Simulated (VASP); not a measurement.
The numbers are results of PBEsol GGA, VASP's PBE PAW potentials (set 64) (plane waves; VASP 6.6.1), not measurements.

VASP ran on this input.

**KPOINTS**
```
K-points
0
gamma
  13 13 13
```

**POSCAR**
```
AlN
1
    0.0000000000     2.1719540000     2.1719540000
    2.1719540000     0.0000000000     2.1719540000
    2.1719540000     2.1719540000     0.0000000000
Al N
1 1
Direct
  0.0000000000   0.0000000000   0.0000000000
  0.2500000000   0.2500000000   0.2500000000
```

**INCAR**
```
! general
SYSTEM  =  AlN
PREC    =  Accurate
ENCUT   =  400
LREAL   =  .FALSE.
LASPH   =  .TRUE.

! electronic loop
EDIFF   =  1E-6
NELM    =  100
ALGO    =  Normal

! smearing
ISMEAR  =  -1
SIGMA   =  0.02

! functional
GGA     =  PS

! ions
ISIF    =  2

! output
LWAVE   =  .FALSE.
LCHARG  =  .FALSE.
```

POTCAR, in this order: Al N (PBE.64 set). Program: vasp_std.

Output

### OSZICAR
```
       N       E                     dE             d eps       ncg     rms          rms(c)
DAV:   1     0.454811685875E+00    0.45481E+00   -0.36077E+03  1576   0.659E+02
DAV:   2    -0.175971021304E+02   -0.18052E+02   -0.17267E+02  1792   0.109E+02
DAV:   3    -0.178437044521E+02   -0.24660E+00   -0.24660E+00  1672   0.154E+01
DAV:   4    -0.178443469855E+02   -0.64253E-03   -0.64253E-03  1960   0.716E-01
DAV:   5    -0.178443477851E+02   -0.79965E-06   -0.79965E-06  1624   0.210E-02    0.832E+00
DAV:   6    -0.156514314080E+02    0.21929E+01   -0.12156E+01  1344   0.216E+01    0.304E+00
DAV:   7    -0.156194273960E+02    0.32004E-01   -0.90696E-02  1512   0.302E+00    0.205E+00
DAV:   8    -0.156021410709E+02    0.17286E-01   -0.17672E-02  1576   0.168E+00    0.391E-01
DAV:   9    -0.156019710952E+02    0.16998E-03   -0.51965E-04  1952   0.185E-01    0.212E-01
DAV:  10    -0.156020189594E+02   -0.47864E-04   -0.77914E-05  1464   0.808E-02    0.425E-02
DAV:  11    -0.156020185311E+02    0.42834E-06   -0.78460E-07  1544   0.893E-03
   1 F= -.15602019E+02 E0= -.15602019E+02  d E =-.472721E-12
```

**OUTCAR**
```
------------------------ aborting loop because EDIFF is reached ----------------------------------------
  FORCE on cell =-STRESS in cart. coord.  units (eV):
  Direction    XX          YY          ZZ          XY          YZ          ZX
  --------------------------------------------------------------------------------------
  Total        0.1577241      0.1577241      0.1577241      0.0000000      0.0000000     -0.0000000
  in kB       12.3318068     12.3318068     12.3318068      0.0000000      0.0000000     -0.0000000
  external PRESSURE =      12.3318068 kB  Pullay stress =       0.0000000 kB
  volume of cell :       20.49
      direct lattice vectors                 reciprocal lattice vectors
     0.000000000  2.171954000  2.171954000    -0.230207454  0.230207454  0.230207454
     2.171954000  0.000000000  2.171954000     0.230207454 -0.230207454  0.230207454
     2.171954000  2.171954000  0.000000000     0.230207454  0.230207454 -0.230207454
  FREE ENERGIE OF THE ION-ELECTRON SYSTEM (eV)
  ---------------------------------------------------
  free  energy   TOTEN  =       -15.6020185311 eV

  energy  without entropy=      -15.6020185311  energy(sigma->0) =      -15.60201853
```
(Selected blocks of OUTCAR.)

### OUTCAR
```
 val. band max:        6.0498590377   @ k =   0.0000   0.0000   0.0000

 cond. band min:       9.3237941261   @ k =   0.4615   0.4615   0.0000


 Fermi energy:         6.5158832791

 k-point     1 :       0.0000    0.0000    0.0000
  band No.  band energies     occupation
      1      -9.0254      2.00000
      2       6.0499      2.00000
      3       6.0499      2.00000
      4       6.0499      2.00000
      5      10.3127      0.00000
      6      18.6707      0.00000
      7      18.6707      0.00000
      8      18.6707      0.00000

 k-point     2 :       0.0769    0.0000    0.0000
  band No.  band energies     occupation
      1      -8.9360      2.00000
      2       5.5243      2.00000
      3       6.0142      2.00000
      4       6.0142      2.00000
      5      10.7362      0.00000
      6      18.4295      0.00000
      7      18.7618      0.00000
      8      18.7618      0.00000

 k-point     3 :       0.1538    0.0000    0.0000
  band No.  band energies     occupation
      1      -8.6747      2.00000
      2       4.3730      2.00000
      3       5.9267      2.00000
      4       5.9267      2.00000
      5      11.5887      0.00000
      6      17.8619      0.00000
      7      18.8507      0.00000
      8      18.8507      0.00000

 k-point     4 :       0.2308    0.0000    0.0000
  band No.  band energies     occupation
      1      -8.2667      2.00000
      2       3.0512      2.00000
      3       5.8136      2.00000
      4       5.8136      2.00000
      5      12.3980      0.00000
      6      17.2224      0.00000
      7      18.5369      0.00000
      8      18.5369      0.00000

 k-point     5 :       0.3077    0.0000    0.0000
  band No.  band energies     occupation
      1      -7.7650      2.00000
      2       1.7811      2.00000
      3       5.7020      2.00000
      4       5.7020      2.00000
      5      12.9741      0.00000
      6      16.6526      0.00000
      7      17.9623      0.00000
...
```

At this cut-off the stress carries a Pulay error, which pulls relaxed volumes low.

The conduction band minimum of zinc-blende AlN lies at X, which this 13 × 13 × 13 mesh doesn't contain. The printed minimum is that of a mesh point near X, so it and the gap read from it are somewhat too high.

The structure is zinc-blende AlN (F-43m), not the stable wurtzite phase. Its lattice was scaled by 0.98 before the run, which makes the volume 5.9 % smaller than that of the unscaled cell, and the cell was held fixed.
